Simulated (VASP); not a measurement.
Consider the following.

```
CELL_PARAMETERS angstrom
      0.00000     2.26599     2.26599
      2.26599     0.00000     2.26599
      2.26599     2.26599     0.00000
ATOMIC_POSITIONS crystal
  Zr 0.00000 0.00000 0.00000
  N  0.50000 0.50000 0.50000
```

Level of theory: optB86b-vdW, VASP's PBE PAW potentials (set 64) (plane waves; VASP). Numerical set-up: 520 eV cut-off, 14×14×14 Γ-centred mesh, first-order Methfessel-Paxton smearing of 0.10 eV, potentials Zr_sv N.

Give the stress tensor in GPa (positive for a compressed cell).

```
8.56  0.00  0.00
0.00  8.56  0.00
0.00  0.00  8.56
```
The pressure is its mean diagonal, 8.56 GPa.

The compound is ZrN in the rock salt structure. This cell is one point of a volume scan, at 0.97 of the reference volume. The electron count is odd and the run is not spin-polarised, which forces a metal.
